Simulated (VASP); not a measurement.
# A slab model of 3 units of Li2O (111) on ZrC(111), part 3 of 4

Aim: model 3 units of Li2O (111) on ZrC(111) by a slab and find how far its highest filled level lies below the vacuum.

VASP 6.6.1; PBEsol; plane waves and PAW (Zr_sv, C, Li, O).

So far. Step 3 (Going on with the relaxation): The run ended after 32 ionic steps, 0.033 eV below its first step, once the forces on the free atoms met EDIFFG = -0.03.

**4. Potential and states of the slab**

A static run writes the electrostatic potential without exchange and correlation (LVHAR), which is flat in the vacuum and gives the level to count from. The dipole correction cancels the field that unlike faces would set up across the vacuum.

INCAR reads:

```
SYSTEM = Li6Zr4C3O3
PREC = Normal
ENCUT = 400
EDIFF = 1E-06
NELM = 120
ISMEAR = -1
SIGMA = 0.1
LREAL = Auto
ALGO = Fast
GGA = PS
NBANDS = 78
LORBIT = 11
LWAVE = .FALSE.
LCHARG = .TRUE.
IDIPOL = 3
LDIPOL = .TRUE.
DIPOL = 0.5 0.5 0.529
LVHAR = .TRUE.
LVACPOTAV = .TRUE.
LELF = .TRUE.
NEDOS = 1500
```

POSCAR reads:

```
Li6Zr4C3O3
1.0
    3.2668333300      0.0000000000      0.0000000000
   -1.6334166600      2.8291606500      0.0000000000
    0.0000000000      0.0000000000     35.4668112194
Zr C Li O
4 3 6 3
Direct
    0.6666666700      0.3333333300      0.2722232416
    0.3333333300      0.6666666700      0.3459011057
    0.0000000000      0.0000000000      0.4195484169
    0.6666666700      0.3333333300      0.4940754125
    0.0000000000      0.0000000000      0.3042313745
    0.6666666700      0.3333333300      0.3830130309
    0.3333333300      0.6666666700      0.4614924928
    0.0000000033      0.9999999967      0.5531655348
    0.3333333333      0.6666666667      0.5855333926
    0.6666666633      0.3333333367      0.6235931409
    0.0000000033      0.9999999967      0.6607518134
    0.3333333333      0.6666666667      0.6982150056
    0.6666666633      0.3333333367      0.7350734066
    0.6666666633      0.3333333367      0.5666658377
    0.3333333333      0.6666666667      0.6411413335
    0.0000000033      0.9999999967      0.7162368979
```

KPOINTS reads:

```
Automatic mesh
0
Gamma
12 12 1
0 0 0
```

PAW data sets: Zr_sv, C, Li and O (PBE family, release 64).

Run with:

```bash
$ mpirun -np 4 vasp_std
```

The program printed:

```text
[banner, memory and clock lines left out]
running    4 mpi-ranks, on    1 nodes
 distrk:  each k-point on    4 cores,    1 groups
 distr:  one band on    1 cores,    4 groups

 POSCAR found type information on POSCAR ZrC LiO
 POSCAR found :  4 types and      16 ions
 [... a notice as in an earlier step ...]

 LDA part: xc-table for (Slater+PW92), standard interpolation
|                                                                             |
|           W    W    AA    RRRRR   N    N  II  N    N   GGGG   !!!           |
|           W    W   A  A   R    R  NN   N  II  NN   N  G    G  !!!           |
|           W    W  A    A  R    R  N N  N  II  N N  N  G       !!!           |
|           W WW W  AAAAAA  RRRRR   N  N N  II  N  N N  G  GGG   !            |
|           WW  WW  A    A  R   R   N   NN  II  N   NN  G    G                |
|           W    W  A    A  R    R  N    N  II  N    N   GGGG   !!!           |
|                                                                             |
|     The number of bands has been changed from the values supplied in        |
|     The orbitals not found in the WAVECAR file will be initialized with     |
|     random numbers, which is usually adequate. For correlated               |
|     calculations, however, you should redo the groundstate calculation.     |
|     I found NBANDS = 78. Now, NBANDS = 80.                                  |
|                                                                             |

 POSCAR, INCAR and KPOINTS ok, starting setup
 FFT: planning ... GRIDC
 FFT: planning ... GRID_SOFT
 FFT: planning ... GRID
 WAVECAR not read
 entering main loop
       N       E                     dE             d eps       ncg     rms          rms(c)
DAV:   1     0.575196023876E+03    0.57520E+03   -0.35642E+04  3336   0.775E+02
DAV:   2    -0.717396512775E+02   -0.64694E+03   -0.61723E+03  3664   0.260E+02
DAV:   3    -0.129050868457E+03   -0.57311E+02   -0.56354E+02  4328   0.628E+01
DAV:   4    -0.134957290245E+03   -0.59064E+01   -0.58576E+01  5176   0.156E+01
DAV:   5    -0.135246950048E+03   -0.28966E+00   -0.28961E+00  4304   0.273E+00    0.435E+01
RMM:   6    -0.485920441636E+03   -0.35067E+03   -0.15306E+02  4656   0.211E+01    0.737E+01
RMM:   7    -0.327678140436E+03    0.15824E+03   -0.25971E+01  4287   0.104E+01    0.435E+01
RMM:   8    -0.300443768083E+03    0.27234E+02   -0.35398E+01  4327   0.109E+01    0.608E+01
RMM:   9    -0.234235000865E+03    0.66209E+02   -0.93745E+00  4262   0.631E+00    0.469E+01
RMM:  10    -0.180174419011E+03    0.54061E+02   -0.49139E+00  4485   0.531E+00    0.362E+01
RMM:  11    -0.147961905992E+03    0.32213E+02   -0.55585E+00  4843   0.463E+00    0.276E+01
RMM:  12    -0.138617382061E+03    0.93445E+01   -0.13755E+00  4538   0.254E+00    0.189E+01
RMM:  13    -0.133138778074E+03    0.54786E+01   -0.10636E+00  4691   0.225E+00    0.201E+01
RMM:  14    -0.124772496260E+03    0.83663E+01   -0.34349E+00  4809   0.334E+00    0.115E+01
RMM:  15    -0.122447356255E+03    0.23251E+01   -0.45806E-01  4924   0.156E+00    0.110E+01
RMM:  16    -0.119162367096E+03    0.32850E+01   -0.69965E-01  4866   0.156E+00    0.769E+00
RMM:  17    -0.118185754952E+03    0.97661E+00   -0.23142E-01  4994   0.104E+00    0.694E+00
RMM:  18    -0.115503932547E+03    0.26818E+01   -0.86222E-01  4944   0.159E+00    0.398E+00
RMM:  19    -0.114484845552E+03    0.10191E+01   -0.62304E-01  4915   0.148E+00    0.281E+00
RMM:  20    -0.113853445247E+03    0.63140E+00   -0.15433E-01  5068   0.799E-01    0.197E+00
RMM:  21    -0.113408512606E+03    0.44493E+00   -0.10944E-01  5052   0.604E-01    0.106E+00
RMM:  22    -0.113180936494E+03    0.22758E+00   -0.91465E-02  4873   0.578E-01    0.501E-01
RMM:  23    -0.113164540006E+03    0.16396E-01   -0.52905E-02  5137   0.424E-01    0.644E-01
RMM:  24    -0.113290965917E+03   -0.12643E+00   -0.42200E-02  4872   0.363E-01    0.855E-01
RMM:  25    -0.113181886314E+03    0.10908E+00   -0.11197E-02  5230   0.195E-01    0.535E-01
RMM:  26    -0.113162751561E+03    0.19135E-01   -0.24468E-03  5309   0.107E-01    0.395E-01
RMM:  27    -0.113172734667E+03   -0.99831E-02   -0.34356E-03  4959   0.122E-01    0.447E-01
RMM:  28    -0.113148215453E+03    0.24519E-01   -0.15315E-02  5077   0.164E-01    0.193E-01
RMM:  29    -0.113145375172E+03    0.28403E-02   -0.12474E-03  5205   0.666E-02    0.173E-01
RMM:  30    -0.113144007597E+03    0.13676E-02   -0.31186E-04  5241   0.387E-02    0.132E-01
RMM:  31    -0.113143381143E+03    0.62645E-03   -0.20457E-04  5242   0.268E-02    0.978E-02
RMM:  32    -0.113142862482E+03    0.51866E-03   -0.24129E-04  5196   0.269E-02    0.954E-02
RMM:  33    -0.113142018929E+03    0.84355E-03   -0.11611E-04  5175   0.192E-02    0.892E-02
RMM:  34    -0.113141529219E+03    0.48971E-03   -0.12316E-04  4874   0.223E-02    0.615E-02
RMM:  35    -0.113141191359E+03    0.33786E-03   -0.95121E-05  5016   0.181E-02    0.594E-02
RMM:  36    -0.113141261606E+03   -0.70246E-04   -0.46437E-05  5000   0.108E-02    0.503E-02
RMM:  37    -0.113141401053E+03   -0.13945E-03   -0.16945E-04  5009   0.149E-02    0.269E-02
RMM:  38    -0.113141342678E+03    0.58375E-04   -0.10054E-04  4901   0.111E-02    0.119E-02
RMM:  39    -0.113141405484E+03   -0.62806E-04   -0.21687E-05  4378   0.543E-03    0.120E-02
WARNING in EDDRMM: call to ZHEGV failed, returncode =   6  3      6
RMM:  40    -0.113141413222E+03   -0.77379E-05   -0.26806E-05  4269   0.505E-03    0.969E-03
RMM:  41    -0.113141420436E+03   -0.72141E-05   -0.59423E-06  3968   0.363E-03    0.729E-03
RMM:  42    -0.113141421490E+03   -0.10538E-05   -0.86415E-06  3898   0.332E-03    0.411E-03
RMM:  43    -0.113141421033E+03    0.45737E-06   -0.24118E-06  3634   0.208E-03
|                                                                             |
|           W    W    AA    RRRRR   N    N  II  N    N   GGGG   !!!           |
|           W    W   A  A   R    R  NN   N  II  NN   N  G    G  !!!           |
|           W    W  A    A  R    R  N N  N  II  N N  N  G       !!!           |
|           W WW W  AAAAAA  RRRRR   N  N N  II  N  N N  G  GGG   !            |
|           WW  WW  A    A  R   R   N   NN  II  N   NN  G    G                |
|           W    W  A    A  R    R  N    N  II  N    N   GGGG   !!!           |
|                                                                             |
|     Did not find any points to average over, which means that no vacuum     |
|     field-free region was found. Please increase the size of  your cell     |
|     in the dimension of the dipole correction to obtain accurate            |
|     workfunction values.                                                    |
|                                                                             |

   1 F= -.11314142E+03 E0= -.11304971E+03  d E =-.183423E+00
|                                                                             |
|           W    W    AA    RRRRR   N    N  II  N    N   GGGG   !!!           |
|           W    W   A  A   R    R  NN   N  II  NN   N  G    G  !!!           |
|           W    W  A    A  R    R  N N  N  II  N N  N  G       !!!           |
|           W WW W  AAAAAA  RRRRR   N  N N  II  N  N N  G  GGG   !            |
|           WW  WW  A    A  R   R   N   NN  II  N   NN  G    G                |
|           W    W  A    A  R    R  N    N  II  N    N   GGGG   !!!           |
|                                                                             |
|     Did not find any points to average over, which means that no vacuum     |
|     field-free region was found. Please increase the size of  your cell     |
|     in the dimension of the dipole correction to obtain accurate            |
|     workfunction values.                                                    |
|                                                                             |
```

The job ended after 1.8 min (4 MPI ranks of AMD EPYC 9R14 (Zen 4), shared host; peak memory 0.66 GiB; 7.3 min of CPU time).

From OUTCAR (step 4):

```text
The static configuration has the point symmetry C_3v.

 Found     19 irreducible k-points:

   k-points           NKPTS =     19   k-points in BZ     NKDIM =     19   number of bands    NBANDS=     80

   NELECT =      84.0000    total number of electrons

 dipolmoment           0.000000      0.000000     -0.138210 electrons x Angstroem

 E-fermi :   2.6208

 k-point     1 :       0.0000    0.0000    0.0000
  band No.  band energies     occupation
    ...
     38       0.2824      2.00000
     39       1.2910      2.00000
     40       1.2912      2.00000
     41       2.0558      1.99299
     42       2.5883      1.16146
     43       3.0573      0.02511
     44       3.5160      0.00026
     45       3.5160      0.00026
     46       3.8043      0.00001
     47       4.1306      0.00000
    ...

 k-point     2 :       0.0833   -0.0000    0.0000
  band No.  band energies     occupation
    ...
     38       0.4606      2.00000
     39       0.9089      2.00000
     40       1.2542      2.00000
     41       2.1226      1.98637
     42       2.7088      0.58664
     43       3.0026      0.04300
     44       3.2040      0.00585
     45       3.6500      0.00007
     46       3.8223      0.00001
     47       4.1992      0.00000
    ...

  Total        1.6860901      1.6860901     -2.4961387      0.0000000      0.0000000     -0.0000000
  in kB        8.2410897      8.2410897    -12.2003577      0.0000000      0.0000000     -0.0000000
  external PRESSURE =       1.4272739 kB  Pullay stress =       0.0000000 kB

 POSITION                                       TOTAL-FORCE (eV/Angst)
 -----------------------------------------------------------------------------------
      1.63342      0.94305      9.65489        -0.000000      0.000000      0.023020
     -0.00000      1.88611     12.26801         0.000000      0.000000     -0.023158
      0.00000      0.00000     14.88004        -0.000000      0.000000      0.015635
      1.63342      0.94305     17.52328         0.000000      0.000000     -0.011560
      0.00000      0.00000     10.79012        -0.000000      0.000000     -0.000202
      1.63342      0.94305     13.58425        -0.000000      0.000000     -0.005862
     -0.00000      1.88611     16.36767         0.000000      0.000000     -0.004953
     -1.63342      2.82916     19.61902        -0.000000      0.000000      0.020649
      0.00000      1.88611     20.76700         0.000000      0.000000     -0.004992
      1.63342      0.94305     22.11686        -0.000000      0.000000     -0.001575
     -1.63342      2.82916     23.43476        -0.000000      0.000000     -0.014151
      0.00000      1.88611     24.76346        -0.000000      0.000000      0.002498
      1.63342      0.94305     26.07071        -0.000000      0.000000     -0.004621
      1.63342      0.94305     20.09783         0.000000     -0.000000      0.004726
      0.00000      1.88611     22.73924         0.000000     -0.000000      0.003919
     -1.63342      2.82916     25.40264        -0.000000      0.000000      0.000628
 -----------------------------------------------------------------------------------
    total drift:                               -0.000216     -0.000209     -0.008143

  FREE ENERGIE OF THE ION-ELECTRON SYSTEM (eV)
  ---------------------------------------------------
  free  energy   TOTEN  =      -113.1414210326 eV

  energy  without entropy=     -112.9579975638  energy(sigma->0) =     -113.04970930

 total charge
# of ion       s       p       d       tot
------------------------------------------
    1        2.211   5.991   1.758   9.959
    2        2.180   6.045   1.701   9.926
    3        2.182   6.046   1.701   9.930
    4        2.201   6.015   1.763   9.979
    5        0.889   1.504   0.000   2.393
    6        0.887   1.507   0.000   2.394
    7        0.889   1.494   0.000   2.383
    8        0.146   0.314   0.000   0.460
    9        0.133   0.283   0.000   0.415
   10        0.132   0.277   0.000   0.409
   11        0.132   0.275   0.000   0.407
   12        0.133   0.276   0.000   0.409
   13        0.107   0.208   0.000   0.315
   14        1.560   3.479   0.000   5.039
   15        1.556   3.496   0.000   5.052
   16        1.558   3.473   0.000   5.031
--------------------------------------------------
tot         16.895  40.682   6.923  64.501

[... 6 parts as in an earlier step ...]

[... 6 further parts left out ...]
```

Numbers from this step:

| Quantity | Value |
| --- | --- |
| electronic cycles | 43 |
| DOS at the Fermi level | 5.763 states/eV/cell |
| work functions of the upper and lower face | 1.743, 4.461 eV |

The density of states has structure finer than the step of the table below, so its rows give means over 1 eV, whole bins alone (the curve runs from -12.0 to 7.94 eV). Peaks (eV: height): total -4.4: 12.7, -2.7: 11.1, 4.3: 9.97, 6.4: 9.17; Zr s -4.1: 0.312, -3.3: 0.213, 6.4: 0.244, 7.8: 0.177; Zr p -9.7: 0.237, -4.0: 0.124, -2.7: 0.484, -0.1: 0.226; Zr d -2.7: 3.10, -0.1: 2.10, 4.8: 5.48, 6.4: 3.15; C s -9.8: 2.15.

Means over bins of 0.092 eV. Table of density of states by energy, zero at the Fermi level; means over each step; 7 of 10 lines; values in states/eV/cell:

```tsv
energy (eV)	total	Zr s	Zr p	Zr d	C s	C p	Li s
-11	0.427	0.0473	0.0135	0.00790	0.159	7.7e-4	4.5e-6
-10	3.85	0.135	0.171	0.370	1.62	0.00556	1.5e-4
-9	1.71	0.0382	0.105	0.136	0.749	0.00414	1.0e-4
-8	0.00376	2.7e-5	2.2e-4	1.9e-4	0.00168	0	0
-7	0.00757	1.9e-5	8.0e-6	3.3e-5	0	3.4e-6	6.4e-4
-6	2.61	0.0172	0.00522	0.0336	0.00207	0.0159	0.181
-5	8.41	0.165	0.0313	0.337	0.0113	0.288	0.347
-4	10.9	0.230	0.0874	0.686	0.0265	0.673	0.139
-3	9.54	0.139	0.330	2.41	0.0225	2.16	0.00711
-2	4.32	0.0205	0.154	1.33	0.0127	1.01	9.0e-4
-1	1.79	0.0143	0.0383	0.701	0.00468	0.250	0.00398
0	4.94	0.0457	0.157	1.84	0.00996	0.153	0.0309
1	3.01	0.00985	0.0415	1.20	0.00356	0.216	0.0233
2	5.15	0.0219	0.0508	2.00	0.0134	0.311	0.0593
3	7.30	0.0389	0.0429	2.80	0.0239	0.319	0.143
4	8.69	0.0464	0.0389	4.05	0.0337	0.413	0.100
5	8.14	0.0991	0.0370	4.39	0.0466	0.544	0.0348
6	6.45	0.138	0.0517	2.56	0.0886	0.336	0.110
7	7.05	0.159	0.0959	2.28	0.160	0.453	0.200
```

The planar average of the electrostatic potential oscillates, so the rows of the table below give means over windows of 2 Å about each position, cut where the curve ends. Its maxima inside the range that stand out by 2 % of the span (Å: eV): 1.4: 4.46, 11.3: -4.61, 13.6: -5.90, 15.9: -4.34, 18.9: -0.516, 21.5: -1.72, 24.1: -1.55. Its minima: 9.7: -17.7, 12.3: -17.3, 14.9: -17.3, 17.5: -17.4, 20.1: -8.78, 22.7: -7.69, 25.3: -7.42.

Zero at the Fermi level. Table of planar average of the electrostatic potential by height; means over each step:

```tsv
height (Å)	planar average of the electrostatic potential (eV)
0	1.98
2	4.37
4	4.46
6	4.40
8	1.14
10	-12.4
12	-11.3
14	-9.78
16	-8.77
18	-9.83
20	-5.19
22	-4.27
24	-3.13
26	-3.85
28	1.17
30	1.67
32	1.75
34	1.75
```

Density of states in the PAW spheres, an atom over height of the layer and energy from the Fermi level.

Ten even steps from '_' (0.00 states/eV) to '@' (2.40 states/eV), each cell a mean:
```
--__________::__________________
--__________--__________________
::__________::__________________
..__________..__________________
________________________________
________________________________
____......______________________
::::--------::__________________
--------==----__________________
::----::::::::______________..__
......__....__________--____%%__
....______....__::____##____@@__
......__......__**____@@____**__
________________%%____**____++__
________________##____==____::__
________________++____--____..__
________________==____::________
________________________________
________________________________
________________________________
________________________________
________________________________
```
Columns: height of the layer (Å) from 9.7 to 26.1 (not evenly spaced); rows upwards: energy from the Fermi level (eV) from -7.9 to 0.5.

Valence density in the ca plane at fractional y = 0.333, with atoms of Zr and C and Li and O within 0.2 Å of it. It is the smooth field of the valence electrons, not physical close to the nuclei.

Ten steps, logarithmic in the rise over the least value, from '0' (0.0 e/Å³) to '9' (6.8 e/Å³), each cell a mean:
```
23345544332333566532235543111222111122211000
22356664322224789853358874211111100011110000
22456665322225799863469985210000000010000000
22356664322224788753358874211111100111110000
33344544333333466532235543111222111122211000
44433333443344333321112221112333211233321000
45433234554444332221111111112343211234431000
44433334443344333321122221112333211233321000
```
Columns run along c (16.0 Å, from fractional 0.33 to 0.79 of the cell), rows up along a (3.3 Å). Atoms in or near the plane, at fractional coordinates: Zr at (0.49, 0.67), C at (0.38, 0.67), Li at (0.62, 0.67), Li at (0.74, 0.67), O at (0.57, 0.67).

ELF in the ca plane at fractional y = 0.333, with atoms of Zr and C and Li and O within 0.2 Å of it. It is the smooth field of the valence electrons, not physical close to the nuclei.

Ten even steps from '0' (0.00) to '9' (0.82), each cell a mean:
```
00000000000001321125763244212489863112432576
00000000000001310159998323335886797323216999
00000000000001110169999412346971388533117999
00000000000011310159997223224897896323215999
00000000000025332124653343212479852112442455
00000000000002464321124774233224322323676322
00000000000115665432247884234212113433688533
00000000000011354311224674222235422223675222
```
Columns run along c (16.0 Å, from fractional 0.06 to 0.51 of the cell), rows up along a (3.3 Å). Atoms in or near the plane, at fractional coordinates: Zr at (0.27, 0.67), Zr at (0.49, 0.67), C at (0.38, 0.67).

Electrostatic potential energy in the ca plane at fractional y = 0.333, with atoms of Zr and C and Li and O within 0.2 Å of it. With pseudopotentials it is smooth inside the atoms' cores, unlike the true potential.

Values in eV, 5 rows by 16 columns, each cell a mean:
```
  7   7   7   7   7   6  -6 -39 -11   3   1 -12   0   2  -8 -40
  7   7   7   7   7   5 -16 -57 -25   4   0 -34  -2   4 -20 -58
  7   7   7   7   7   6  -6 -41 -11   2   0 -14   0   3  -8 -41
  7   7   7   7   7   6   3  -2   1  -3 -10   2  -8  -3   2  -2
  7   7   7   7   7   6   3  -1   1  -3 -10   2  -9  -4   2  -1
```
Columns run along c (16.0 Å, from fractional 0.06 to 0.51 of the cell; values clipped at the 3rd and 97th percentile), rows up along a (3.3 Å). Atoms in or near the plane, at fractional coordinates: Zr at (0.27, 0.67), Zr at (0.49, 0.67), C at (0.38, 0.67).

The map of layer states is cut here 0.5 eV above the Fermi level, so it leaves out the states above that.

VASP counts the dipole in electrons times Å, so a positive number points the physical dipole along −c.

The program warns that it found no field-free vacuum at its default tolerance, so these levels carry more doubt.

On this mesh the fine structure of the density of states is sampling noise, and high empty states may be cut by the number of bands.

(Part 3 of 4 ends here.)

[Lines on the potential files, build, host, timing and source positions are cut from VASP's logs without a mark.]

[Logs are printed without paths, hosts, clocks, repeated set-up lines and the standing remarks that a program may print on its own settings, such as how far it seeks lower states.]

[Hosts, paths, dates, database ids (printed as entryN), source tags and the programs' standing remarks are cut or masked in the printed files.]

[In band tables of VASP the shares of atoms and orbitals are scaled to a sum of 1 inside the atoms' spheres.]

[Runs that stopped without an error message from VASP are left out.]
